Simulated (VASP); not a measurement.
Nb₂O₅ (space group C2/m): the band gap from VASP (plane waves, PAW) at several levels of theory. Gaps are without spin-orbit coupling. Each level names its cell: its own relaxed one, PBE's, or the starting one. A gap is the smallest over the k-mesh and a band path; hybrids may have named points in place of the path, and GW has the mesh alone.  mBJ is a potential without an energy functional, so only the levels count.

```
level                  band gap (eV)
---------------------  -------------
PBEsol (own cell)               2.12
r2SCAN (own cell)               2.69
mBJ (TB09) (PBE cell)           3.13
```

The cell of the PBEsol (own cell) run:

```xyz
7
Lattice="6.4353 -1.9101 0.0108 6.4353 1.9101 0.0108 -0.0515 0.0000 3.9498" Properties=species:S:1:pos:R:3 pbc="T T T"
Nb    10.9358     0.0000     3.7248
Nb     1.8833     0.0000     0.2467
O     10.9285     0.0000     1.9358
O      1.8906     0.0000     2.0357
O      0.0000     0.0000     0.0000
O      8.8139     0.0000     0.0351
O      4.0053     0.0000     3.9363
```

Only levels that ran to the end are used. Left out are those held back, those with too coarse a band path, GW runs whose mesh misses a band edge, hybrids' fits of cells that aren't cubic and levels without matching references; a question may draw on a part of the rest.

The structure comes from a computed database's Nb2O5 entry (C2/m); how it stands against other phases isn't given here.
